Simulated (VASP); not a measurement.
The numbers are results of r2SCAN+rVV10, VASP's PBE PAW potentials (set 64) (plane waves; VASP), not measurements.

The input files of a VASP run:

File KPOINTS:
```
Automatic mesh
0
Gamma
10 10 4
0 0 0
```

POSCAR:
```
C
1
    1.2525519541    -2.1694831230     0.0000000000
    1.2525519541     2.1694831230     0.0000000000
    0.0000000000     0.0000000000     6.7788877656
C
4
Direct
  0.0000000000   0.0000000000   0.2500000000
  0.0000000000   0.0000000000   0.7500000000
  0.3333330000   0.6666670000   0.2500000000
  0.6666670000   0.3333330000   0.7500000000
```

INCAR:
```
SYSTEM = C
PREC = Accurate
ENCUT = 520
EDIFF = 1E-7
NELM = 100
ALGO = Normal
LREAL = .FALSE.
LASPH = .TRUE.
ISMEAR = 0
SIGMA = 0.05
METAGGA = R2SCAN
LUSE_VDW = .TRUE.
BPARAM = 11.95
CPARAM = 0.0093
LMIXTAU = .TRUE.
LWAVE = .FALSE.
LCHARG = .FALSE.
ISIF = 4
IBRION = 2
NSW = 30
EDIFFG = -0.01
```

POTCAR, in this order: C (PBE.64 set). Program: vasp_std.

The resulting files:

OUTCAR:
```
 ion  position               nearest neighbor table
   1  0.000  0.000  0.250-   3 1.45   3 1.45   3 1.45
   2  0.000  0.000  0.750-   4 1.45   4 1.45   4 1.45
   3  0.333  0.667  0.250-   1 1.45   1 1.45   1 1.45
   4  0.667  0.333  0.750-   2 1.45   2 1.45   2 1.45
  LATTYP: Found a hexagonal cell.
 ALAT       =     2.5051034746
 C/A-ratio  =     2.7060310419
 Subroutine PRICEL returns:
 Original cell was already a primitive cell.
 Subroutine GETGRP returns: Found 24 space group operations
The static configuration has the point symmetry D_3d.
 The point group associated with its full space group is D_6h.
The dynamic configuration has the point symmetry D_3d.
 Subroutine INISYM returns: Found 24 space group operations
 Subroutine IBZKPT returns following result:
 Found     42 irreducible k-points:

 Following reciprocal coordinates:
            Coordinates               Weight
  0.000000  0.000000  0.000000      1.000000
  0.100000  0.000000  0.000000      6.000000
  0.200000  0.000000  0.000000      6.000000
  0.300000 -0.000000  0.000000      6.000000
  0.400000  0.000000  0.000000      6.000000
  0.500000 -0.000000  0.000000      3.000000
  0.100000  0.100000  0.000000      6.000000
  0.200000  0.100000  0.000000     12.000000
  0.300000  0.100000  0.000000     12.000000
  0.400000  0.100000  0.000000     12.000000
  0.200000  0.200000  0.000000      6.000000
  0.300000  0.200000  0.000000     12.000000
  0.400000  0.200000  0.000000      6.000000
  0.300000  0.300000  0.000000      6.000000
  0.000000  0.000000  0.250000      2.000000
  0.100000  0.000000  0.250000     12.000000
  0.200000  0.000000  0.250000     12.000000
  0.300000 -0.000000  0.250000     12.000000
  0.400000  0.000000  0.250000     12.000000
  0.500000 -0.000000  0.250000      6.000000
  0.100000  0.100000  0.250000     12.000000
  0.200000  0.100000  0.250000     24.000000
  0.300000  0.100000  0.250000     24.000000
  0.400000  0.100000  0.250000     24.000000
  0.200000  0.200000  0.250000     12.000000
  0.300000  0.200000  0.250000     24.000000
  0.400000  0.200000  0.250000     12.000000
  0.300000  0.300000  0.250000     12.000000
  0.000000  0.000000  0.500000      1.000000
  0.100000  0.000000  0.500000      6.000000
  0.200000  0.000000  0.500000      6.000000
  0.300000 -0.000000  0.500000      6.000000
  0.400000  0.000000  0.500000      6.000000
  0.500000 -0.000000  0.500000      3.000000
  0.100000  0.100000  0.500000      6.000000
  0.200000  0.100000  0.500000     12.000000
  0.300000  0.100000  0.500000     12.000000
  0.400000  0.100000  0.500000     12.000000
  0.200000  0.200000  0.500000      6.000000
  0.300000  0.200000  0.500000     12.000000
   k-points           NKPTS =     42   k-points in BZ     NKDIM =     42   number of bands    NBANDS=     12
   number of dos      NEDOS =    301   number of ions     NIONS =      4
   total plane-waves  NPLWV =  20000
   dimension x,y,z NGX =    20 NGY =   20 NGZ =   50
   dimension x,y,z NGXF=    40 NGYF=   40 NGZF=  100
   ions per type =               4
   PREC   = accura    normal or accurate (medium, high low for compatibility)
   ISTART =      0    job   : 0-new  1-cont  2-samecut
   ICHARG =      2    charge: 1-file 2-atom 10-const
   ISPIN  =      1    spin polarized calculation?
   LNONCOLLINEAR =      F non collinear calculations
   LSORBIT =      F    spin-orbit coupling
   INIWAV =      1    electr: 0-lowe 1-rand  2-diag
   ENCUT  =  520.0 eV  38.22 Ry    6.18 a.u.   4.66  4.66 12.60*2*pi/ulx,y,z
   NELM   =    100;   NELMIN=  2; NELMDL= -5     # of ELM steps
...
```

OSZICAR:
```
       N       E                     dE             d eps       ncg     rms          rms(c)
DAV:   1     0.420381691286E+02    0.42038E+02   -0.83673E+03  1008   0.125E+03
DAV:   2    -0.409218008127E+02   -0.82960E+02   -0.76112E+02  1412   0.230E+02
DAV:   3    -0.447019333779E+02   -0.37801E+01   -0.37533E+01  1296   0.492E+01
DAV:   4    -0.447473927872E+02   -0.45459E-01   -0.45419E-01  1264   0.619E+00
DAV:   5    -0.447482640822E+02   -0.87130E-03   -0.87077E-03  1252   0.828E-01    0.765E+00
DAV:   6    -0.410959789136E+02    0.36523E+01   -0.17407E+00  1152   0.982E+00    0.563E+00
DAV:   7    -0.376001783670E+02    0.34958E+01   -0.30135E-01  1136   0.628E+00    0.128E+00
DAV:   8    -0.391449582706E+02   -0.15448E+01   -0.10587E+00  1108   0.866E+00    0.116E+00
DAV:   9    -0.398186102886E+02   -0.67365E+00   -0.11723E-01  1144   0.304E+00    0.750E-01
DAV:  10    -0.396474444203E+02    0.17117E+00   -0.15939E-02  1056   0.145E+00    0.611E-01
DAV:  11    -0.390832587660E+02    0.56419E+00   -0.19707E-01  1064   0.455E+00    0.192E-01
DAV:  12    -0.392936419384E+02   -0.21038E+00   -0.35775E-02  1040   0.214E+00    0.147E-01
DAV:  13    -0.392937469607E+02   -0.10502E-03   -0.24730E-04  1320   0.148E-01    0.140E-01
DAV:  14    -0.393279605634E+02   -0.34214E-01   -0.51384E-03  1072   0.932E-01    0.206E-01
DAV:  15    -0.393364211537E+02   -0.84606E-02   -0.19786E-03  1132   0.572E-01    0.126E-01
DAV:  16    -0.393374231306E+02   -0.10020E-02   -0.33302E-04  1188   0.225E-01    0.131E-01
DAV:  17    -0.393374059298E+02    0.17201E-04   -0.14902E-05  1180   0.457E-02    0.124E-01
DAV:  18    -0.393373421984E+02    0.63731E-04   -0.96040E-05  1116   0.119E-01    0.812E-02
DAV:  19    -0.393374654322E+02   -0.12323E-03   -0.60196E-05  1076   0.914E-02    0.414E-02
DAV:  20    -0.393374693791E+02   -0.39469E-05   -0.12913E-06  1304   0.128E-02    0.294E-02
DAV:  21    -0.393374744207E+02   -0.50416E-05   -0.80404E-07  1140   0.109E-02    0.133E-02
DAV:  22    -0.393374768970E+02   -0.24763E-05   -0.41598E-07  1196   0.755E-03    0.415E-03
DAV:  23    -0.393374772934E+02   -0.39642E-06   -0.18945E-07  1156   0.495E-03    0.313E-03
DAV:  24    -0.393374776431E+02   -0.34962E-06   -0.65210E-08   796   0.297E-03    0.997E-04
DAV:  25    -0.393374776941E+02   -0.51058E-07   -0.15216E-08   732   0.123E-03
   1 F= -.39337478E+02 E0= -.39337478E+02  d E =-.393375E+02
       N       E                     dE             d eps       ncg     rms          rms(c)
DAV:   1    -0.397255019156E+02   -0.38802E+00   -0.13683E+01  1008   0.316E+01    0.212E+00
DAV:   2    -0.394790877970E+02    0.24641E+00   -0.29186E-01  1116   0.462E+00    0.131E+00
DAV:   3    -0.393395448286E+02    0.13954E+00   -0.35767E-01  1124   0.455E+00    0.294E-01
DAV:   4    -0.394223333159E+02   -0.82788E-01   -0.28547E-02  1084   0.196E+00    0.223E-01
DAV:   5    -0.394361180158E+02   -0.13785E-01   -0.33315E-02  1016   0.219E+00    0.309E-01
DAV:   6    -0.394249271048E+02    0.11191E-01   -0.22403E-02  1016   0.175E+00    0.636E-02
DAV:   7    -0.394270014846E+02   -0.20744E-02   -0.38246E-04  1284   0.218E-01    0.267E-02
DAV:   8    -0.394276118084E+02   -0.61032E-03   -0.62038E-04  1044   0.318E-01    0.698E-03
DAV:   9    -0.394278685286E+02   -0.25672E-03   -0.51386E-05  1108   0.886E-02    0.361E-03
DAV:  10    -0.394279220766E+02   -0.53548E-04   -0.18699E-05  1120   0.529E-02    0.338E-03
DAV:  11    -0.394279254282E+02   -0.33516E-05   -0.32150E-06  1132   0.231E-02    0.312E-03
DAV:  12    -0.394279276024E+02   -0.21741E-05   -0.27195E-07  1236   0.632E-03    0.159E-03
DAV:  13    -0.394279275074E+02    0.94945E-07   -0.27685E-08   788   0.197E-03
   2 F= -.39427928E+02 E0= -.39427928E+02  d E =-.904498E-01
       N       E                     dE             d eps       ncg     rms          rms(c)
DAV:   1    -0.394334259893E+02   -0.54984E-02   -0.18425E-01  1008   0.374E+00    0.251E-01
DAV:   2    -0.394300749584E+02    0.33510E-02   -0.41227E-03  1100   0.528E-01    0.153E-01
DAV:   3    -0.394285419734E+02    0.15330E-02   -0.45443E-03  1120   0.546E-01    0.298E-02
DAV:   4    -0.394292165006E+02   -0.67453E-03   -0.56216E-04  1068   0.287E-01    0.252E-02
DAV:   5    -0.394289386555E+02    0.27785E-03   -0.46113E-04  1052   0.269E-01    0.162E-02
DAV:   6    -0.394295305725E+02   -0.59192E-03   -0.17113E-04  1024   0.155E-01    0.412E-03
DAV:   7    -0.394295363313E+02   -0.57589E-05   -0.25963E-06  1288   0.198E-02    0.148E-03
DAV:   8    -0.394295332729E+02    0.30584E-05   -0.24582E-06  1100   0.198E-02    0.147E-03
DAV:   9    -0.394295365771E+02   -0.33041E-05   -0.59827E-07  1092   0.947E-03    0.739E-04
DAV:  10    -0.394295368521E+02   -0.27501E-06   -0.20304E-07  1056   0.524E-03    0.998E-05
DAV:  11    -0.394295373993E+02   -0.54720E-06   -0.34255E-08   756   0.270E-03    0.499E-05
DAV:  12    -0.394295373010E+02    0.98265E-07   -0.39061E-09   640   0.749E-04
   3 F= -.39429537E+02 E0= -.39429537E+02  d E =-.920596E-01
```

OUTCAR:
```
------------------------ aborting loop because EDIFF is reached ----------------------------------------
  FORCE on cell =-STRESS in cart. coord.  units (eV):
  Direction    XX          YY          ZZ          XY          YZ          ZX
  --------------------------------------------------------------------------------------
  Total       -0.3642340     -0.3642339     -0.3574612     -0.0000000     -0.0000000      0.0000000
  in kB      -15.8398352    -15.8398287    -15.5452977     -0.0000000     -0.0000000      0.0000000
  external PRESSURE =     -15.7416539 kB  Pullay stress =       0.0000000 kB
  volume of cell :       36.84
      direct lattice vectors                 reciprocal lattice vectors
     1.230347590 -2.131024101  0.000000000     0.406389222 -0.234628975 -0.000000000
     1.230347590  2.131024101  0.000000000     0.406389222  0.234628975 -0.000000000
     0.000000000  0.000000000  7.025775755     0.000000000  0.000000000  0.142333037
 POSITION                                       TOTAL-FORCE (eV/Angst)
 -----------------------------------------------------------------------------------
      0.00000      0.00000      1.75644        -0.000000     -0.000000      0.000000
      0.00000     -0.00000      5.26933         0.000000     -0.000000      0.000000
      1.23035      0.71034      1.75644         0.000000      0.000000     -0.000000
      1.23035     -0.71034      5.26933        -0.000000     -0.000000     -0.000000
 -----------------------------------------------------------------------------------
    total drift:                                0.000000     -0.000000      0.000000
  FREE ENERGIE OF THE ION-ELECTRON SYSTEM (eV)
  ---------------------------------------------------
  free  energy   TOTEN  =       -39.4295373010 eV

  energy  without entropy=      -39.4295373010  energy(sigma->0) =      -39.42953730

 reached required accuracy - stopping structural energy minimisation
```
(Selected blocks of OUTCAR.)

CONTCAR:
```
C
   1.00000000000000
     1.2303475902146810   -2.1310241006014552    0.0000000000000000
     1.2303475902146810    2.1310241006014552    0.0000000000000000
     0.0000000000000000    0.0000000000000000    7.0257757548637807
  C
     4
Direct
     0.0000000000000000    0.0000000000000000    0.2500000000000000
     0.0000000000000000    0.0000000000000000    0.7500000000000000
     0.3333330000000032    0.6666669999999968    0.2500000000000000
     0.6666669999999968    0.3333330000000032    0.7500000000000000
```

**OUTCAR**
```
 val. band max:        3.5801833994   @ k =   0.3000   0.3000   0.0000

 cond. band min:       5.0819829729   @ k =   0.3000   0.3000   0.0000


 Fermi energy:         3.8224980888

 k-point     1 :       0.0000    0.0000    0.0000
  band No.  band energies     occupation
      1     -16.6443      2.00000
      2     -16.4353      2.00000
      3      -4.6042      2.00000
      4      -2.9865      2.00000
      5       1.0390      2.00000
      6       1.0390      2.00000
      7       1.0510      2.00000
      8       1.0510      2.00000
      9       8.1665      0.00000
     10      12.9294      0.00000
     11      12.9294      0.00000
     12      12.9660      0.00000

 k-point     2 :       0.1000    0.0000    0.0000
  band No.  band energies     occupation
      1     -16.3924      2.00000
      2     -16.1864      2.00000
      3      -4.2998      2.00000
      4      -2.6967      2.00000
      5       0.0408      2.00000
      6       0.0670      2.00000
      7       0.5285      2.00000
      8       0.5490      2.00000
      9       8.4708      0.00000
     10      13.0036      0.00000
     11      13.0796      0.00000
     12      13.9828      0.00000

 k-point     3 :       0.2000    0.0000    0.0000
  band No.  band energies     occupation
      1     -15.6406      2.00000
      2     -15.4439      2.00000
      3      -3.3962      2.00000
      4      -2.3135      2.00000
      5      -2.2601      2.00000
      6      -1.8414      2.00000
      7      -0.5585      2.00000
      8      -0.5293      2.00000
      9       9.3849      0.00000
     10      12.7959      0.00000
     11      12.9714      0.00000
     12      13.2986      0.00000

 k-point     4 :       0.3000   -0.0000    0.0000
  band No.  band energies     occupation
      1     -14.4036      2.00000
      2     -14.2216      2.00000
      3      -5.1197      2.00000
      4      -5.0372      2.00000
      5      -1.9328      2.00000
      6      -1.6115      2.00000
...
```

The compound is C in the graphite structure. This cell is one point of a volume scan, at 1.06 of the reference volume. Symmetry was kept, so distortions that lower it aren't found. The gap between the printed band edges comes from the mesh: 10 × 10 points in the plane miss K (1/3, 1/3), where graphite's valence and conduction bands meet. Graphite is a semimetal.
